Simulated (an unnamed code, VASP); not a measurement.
# Cross-check of RbFe between VASP and the unnamed code, part 2 of 2

Aim: how closely do two programs agree when they are given the same cell, functional and k mesh? The cell is taken from a series of runs on this material, whose earlier steps may have relaxed, scaled, displaced or heated it; both programs get it as it stands.

VASP 6.6.1 and the unnamed code.

So far: The starting structure; the unnamed code: relaxation of cell and atoms, PBE.

## (3) VASP: relaxation of cell and atoms, PBE

Level of this step: VASP Kohn-Sham DFT of a periodic cell, PBE, VASP PAW PBE potentials, recommended, spin-polarised from a ferromagnetic start (one magnetic atom a cell); plane waves and PAW (Rb_sv, Fe) (VASP).

The same cell, functional, mesh and smearing now go to VASP, with its own data sets.

Lines of VASP's logs that name or quote its potential files are left out.

Input file INCAR:

```
PREC = Accurate ; ENCUT = 600
EDIFF = 1E-6 ; ISMEAR = -1
SIGMA = 0.05 ; LREAL = False
LASPH = True ; NELM = 150
ALGO = Normal ; ISIF = 3
LWAVE = False ; LCHARG = False
ISPIN = 2 ; MAGMOM = 0 3
LORBIT = 11 ; LMAXMIX = 4
GGA = PE ; IBRION = 2
NSW = 90 ; EDIFFG = -0.015
```

Input file POSCAR:

```
RbFe
1.0
    4.4120000000      0.0000000000      0.0000000000
    0.0000000000      4.4120000000      0.0000000000
    0.0000000000      0.0000000000      4.4120000000
Rb Fe
1 1
Direct
    0.0000000000      0.0000000000      0.0000000000
    0.5000000000      0.5000000000      0.5000000000
```

Input file KPOINTS:

```
Automatic mesh
0
Gamma
  6 6 6
```

PAW data sets: Rb_sv and Fe (PBE family, release 64).

The run is started by

```console
> mpirun -np 1 vasp_std > vasp.out
```

Numbers of over 12 decimals in the logs are rounded to 6 here.

What it wrote:

```text
[banner, memory and clock lines left out]
POSCAR found type information on POSCAR RbFe
 POSCAR found :  2 types and       2 ions
 LDA part: xc-table for (Slater+PW92), standard interpolation
 POSCAR, INCAR and KPOINTS ok, starting setup
 FFT: planning ... GRIDC
 FFT: planning ... GRID_SOFT
 FFT: planning ... GRID
 WAVECAR not read
 entering main loop
N       E                     dE             d eps       ncg     rms          rms(c)
DAV:   1     0.105141166364E+03    0.10514E+03   -0.75044E+03  1120   0.121E+03
DAV:   2     0.177491285933E+01   -0.10337E+03   -0.94515E+02  1328   0.221E+02
DAV:   3    -0.599993947906E+01   -0.77749E+01   -0.75487E+01  1456   0.679E+01
DAV:   4    -0.630078530854E+01   -0.30085E+00   -0.29772E+00  1762   0.123E+01
DAV:   5    -0.630397249976E+01   -0.31872E-02   -0.31867E-02  1498   0.111E+00    0.125E+01
DAV:   6    -0.894570119329E+01   -0.26417E+01   -0.30882E+01  1282   0.502E+01    0.272E+01
DAV:   7    -0.603589650859E+01    0.29098E+01   -0.12046E+01  1210   0.301E+01    0.298E+00
DAV:   8    -0.615749438431E+01   -0.12160E+00   -0.26365E-01  1514   0.268E+00    0.194E+00
DAV:   9    -0.617747453253E+01   -0.19980E-01   -0.25803E-02  1436   0.953E-01    0.126E+00
DAV:  10    -0.617809410647E+01   -0.61957E-03   -0.11530E-02  1392   0.910E-01    0.545E-01
DAV:  11    -0.618051969878E+01   -0.24256E-02   -0.50913E-03  1404   0.644E-01    0.124E-01
DAV:  12    -0.618063428410E+01   -0.11459E-03   -0.58165E-04  1628   0.244E-01    0.540E-02
DAV:  13    -0.618067541430E+01   -0.41130E-04   -0.74291E-05  1222   0.780E-02    0.408E-02
DAV:  14    -0.618067907133E+01   -0.36570E-05   -0.23605E-05  1308   0.438E-02    0.208E-02
DAV:  15    -0.618067865810E+01    0.41324E-06   -0.64494E-06  1540   0.209E-02
   1 F= -.61806787E+01 E0= -.61699345E+01  d E =-.618068E+01  mag=     3.2171
[...]
2 F= -.61884990E+01 E0= -.61777601E+01  d E =-.782036E-02  mag=     3.2144
[...]
3 F= -.61935333E+01 E0= -.61828148E+01  d E =-.128546E-01  mag=     3.2116
       N       E                     dE             d eps       ncg     rms          rms(c)
DAV:   1    -0.666843468843E+01   -0.47490E+00   -0.61871E+00  1154   0.286E+01    0.659E+00
DAV:   2    -0.719902220283E+01   -0.53059E+00   -0.14731E+01  1258   0.343E+01    0.130E+01
DAV:   3    -0.620433763527E+01    0.99468E+00   -0.36489E+00  1186   0.187E+01    0.153E+00
DAV:   4    -0.620435430146E+01   -0.16666E-04   -0.11562E-01  1544   0.265E+00    0.626E-01
DAV:   5    -0.619899492965E+01    0.53594E-02   -0.23140E-02  1716   0.109E+00    0.530E-01
DAV:   6    -0.619787233978E+01    0.11226E-02   -0.59288E-03  1594   0.816E-01    0.164E-01
DAV:   7    -0.619824981420E+01   -0.37747E-03   -0.54238E-04  1606   0.196E-01    0.880E-02
DAV:   8    -0.619834150282E+01   -0.91689E-04   -0.27916E-04  1592   0.139E-01    0.405E-02
DAV:   9    -0.619835277088E+01   -0.11268E-04   -0.53141E-05  1358   0.667E-02    0.234E-02
DAV:  10    -0.619834999824E+01    0.27726E-05   -0.59805E-06  1444   0.241E-02    0.111E-02
DAV:  11    -0.619834882325E+01    0.11750E-05   -0.51041E-07   694   0.749E-03    0.285E-03
DAV:  12    -0.619834888551E+01   -0.62256E-07   -0.11526E-07   614   0.302E-03
   4 F= -.61983489E+01 E0= -.61876659E+01  d E =-.176702E-01  mag=     3.2053
[... lines that VASP prints between these steps are left out, but for these:]
 ZBRENT: increasing intervall
 reached required accuracy - stopping structural energy minimisation
```

Parts of OUTCAR (step 3):

```text
 ion  position               nearest neighbor table
   1  0.000  0.000  0.000-   2 3.82   2 3.82   2 3.82   2 3.82   2 3.82   2 3.82   2 3.82   2 3.82

   2  0.500  0.500  0.500-   1 3.82   1 3.82   1 3.82   1 3.82   1 3.82   1 3.82   1 3.82   1 3.82

The overall configuration has the point symmetry O_h .

----------------------------------------------------------------------------------------

  volume of cell :      85.8829

  direct lattice vectors                    reciprocal lattice vectors
     4.412000000  0.000000000  0.000000000     0.226654578  0.000000000  0.000000000
     0.000000000  4.412000000  0.000000000     0.000000000  0.226654578  0.000000000
     0.000000000  0.000000000  4.412000000     0.000000000  0.000000000  0.226654578

 Following reciprocal coordinates:
            Coordinates               Weight
  0.000000  0.000000  0.000000      1.000000
  0.166667  0.000000  0.000000      6.000000
  0.333333  0.000000  0.000000      6.000000
  0.500000  0.000000  0.000000      3.000000
  0.166667  0.166667  0.000000     12.000000
  0.333333  0.166667  0.000000     24.000000
  0.500000  0.166667  0.000000     12.000000
  0.333333  0.333333  0.000000     12.000000
  0.500000  0.333333  0.000000     12.000000
  0.500000  0.500000  0.000000      3.000000
  0.166667  0.166667  0.166667      8.000000
  0.333333  0.166667  0.166667     24.000000
  0.500000  0.166667  0.166667     12.000000
  0.333333  0.333333  0.166667     24.000000
  0.500000  0.333333  0.166667     24.000000
  0.500000  0.500000  0.166667      6.000000
[...]
band No.  band energies     occupation
      1     -26.7621      1.00000
      2     -10.9980      1.00000
      3     -10.9847      1.00000
      4     -10.7695      1.00000
      5      -0.7313      1.00000
      6       0.4796      0.99994
      7       0.6746      0.99710
      8       1.2914      0.00151
      9       1.5588      0.00001
     10       1.6071      0.00000
     11       2.4913      0.00000
     12       2.7865      0.00000
     13       5.1229      0.00000
     14       5.8394      0.00000

 k-point     9 :       0.5000    0.3333    0.0000
  band No.  band energies     occupation
      1     -26.7589      1.00000
      2     -11.0556      1.00000
      3     -10.9790      1.00000
      4     -10.7629      1.00000
      5      -0.4602      1.00000
      6       0.6828      0.99658
      7       0.9083      0.76222
      8       0.9828      0.41928
      9       1.5377      0.00001
     10       1.5593      0.00001
     11       1.9422      0.00000
     12       3.0088      0.00000
     13       4.8187      0.00000
     14       6.0526      0.00000

 k-point    10 :       0.5000    0.5000    0.0000
  band No.  band energies     occupation
      1     -26.7558      1.00000
      2     -11.0416      1.00000
      3     -11.0416      1.00000
      4     -10.7563      1.00000
      5      -0.4451      1.00000
      6       0.9002      0.79048
      7       1.0043      0.31969
      8       1.0797      0.09430
      9       1.5053      0.00002
     10       1.5071      0.00002
     11       2.3586      0.00000
     12       2.3586      0.00000
     13       4.3744      0.00000
     14       6.9442      0.00000

 k-point    11 :       0.1667    0.1667    0.1667
  band No.  band energies     occupation
      1     -26.7716      1.00000
      2     -10.8793      1.00000
      3     -10.8608      1.00000
      4     -10.8608      1.00000
      5      -1.6779      1.00000
      6       0.3925      0.99999
      7       0.3958      0.99999
      8       1.6297      0.00000
      9       1.6337      0.00000
     10       1.6505      0.00000
     11       3.7140      0.00000
     12       3.7145      0.00000
     13       4.1570      0.00000
     14       6.1404      0.00000

------------------------ aborting loop because EDIFF is reached ----------------------------------------

  FORCE on cell =-STRESS in cart. coord.  units (eV):
  Direction    XX          YY          ZZ          XY          YZ          ZX
  --------------------------------------------------------------------------------------
  augment    37.41733    37.41733    37.41733    -0.00000    -0.00000     0.00000
  -------------------------------------------------------------------------------------
  Total       -0.0205247     -0.0205247     -0.0205247      0.0000000      0.0000000      0.0000000
  in kB       -0.4194368     -0.4194368     -0.4194368      0.0000000      0.0000000      0.0000000
  external PRESSURE =      -0.4194368 kB  Pullay stress =       0.0000000 kB

 VOLUME and BASIS-vectors are now :
 -----------------------------------------------------------------------------
  energy-cutoff  :      600.00
  volume of cell :       78.40
      direct lattice vectors                 reciprocal lattice vectors
     4.279963176  0.000000000 -0.000000000     0.233646870 -0.000000000  0.000000000
     0.000000000  4.279963176  0.000000000    -0.000000000  0.233646870 -0.000000000
    -0.000000000  0.000000000  4.279963176     0.000000000 -0.000000000  0.233646870

 POSITION                                       TOTAL-FORCE (eV/Angst)
 -----------------------------------------------------------------------------------
      0.00000      0.00000      0.00000        -0.000000     -0.000000      0.000000
      2.13998      2.13998      2.13998         0.000000      0.000000      0.000000
 -----------------------------------------------------------------------------------
    total drift:                                0.000000      0.000000      0.000000

  FREE ENERGIE OF THE ION-ELECTRON SYSTEM (eV)
  ---------------------------------------------------
  free  energy   TOTEN  =        -6.1983488855 eV

  energy  without entropy=       -6.1769828995  energy(sigma->0) =       -6.18766589

 reached required accuracy - stopping structural energy minimisation

 total charge
# of ion       s       p       d       tot
------------------------------------------
    1        1.958   5.321   0.033   7.312
    2        0.492   0.052   6.081   6.624
--------------------------------------------------
tot          2.450   5.373   6.114  13.936

 magnetization (x)
# of ion       s       p       d       tot
------------------------------------------
    1       -0.005   0.001  -0.005  -0.009
    2        0.073  -0.008   3.112   3.176
--------------------------------------------------
tot          0.068  -0.008   3.107   3.167

[... 9 further parts left out ...]
```

CONTCAR:

```
RbFe
   1.00000000000000
     4.2799631755334087    0.0000000000000000   -0.0000000000000000
     0.0000000000000000    4.2799631755334087    0.0000000000000000
    -0.0000000000000000    0.0000000000000000    4.2799631755334087
  Rb              Fe
     1     1
Direct
     0.0000000000000000    0.0000000000000000    0.0000000000000000
     0.5000000000000000    0.5000000000000000    0.5000000000000000
```

## (4) Side by side

Known differences besides the potentials themselves: the data sets hold 25 valence electrons in the unnamed code (on its PAW soft_1 files) and 17 in VASP; the cutoff is 420 eV in the unnamed code and 600 eV in VASP; the unnamed code adds a Pulay correction to the stress that steers its cell, VASP none; site moments are counted in spheres of each program's own size. Total energies have different zeros and are not compared.

Compared:

```tsv
quantity	unnamed code	VASP	difference
volume (Å³)	77.67	78.40	-0.93 %
edge a after relaxation, in the typed setting (Å)	4.267	4.280	-0.31 %
total moment (μB)	3.21	3.21	+0.01
moment on Fe2 (μB)	3.33	3.18	+0.16
```

## (5) Results

```
difference in volume (relaxation of cell and atoms, PBE) : -0.93 %
```

The difference in volume is -0.93 % (relaxation of cell and atoms, PBE), within the 1.2 % picked in this series as the mark of a large difference, as far as the stopping tolerances let one tell. The data sets hold unlike numbers of valence electrons (25 in the unnamed code and 17 in VASP), so part of the differences may come from the potentials. Such differences can come from data sets, numerical settings and the points named under the comparisons, not from the functional's error against experiment.

[Lines on the potential files, build, host, timing and source positions are cut from VASP's logs without a mark.]

[Logs are printed without paths, hosts, clocks, repeated set-up lines and the standing remarks that a program may print on its own settings, such as how far it seeks lower states.]

[Hosts, paths, dates, database ids (printed as entryN), source tags and the programs' standing remarks are cut or masked in the printed files.]

[VASP runs that did not converge can be left out without a line of their own.]
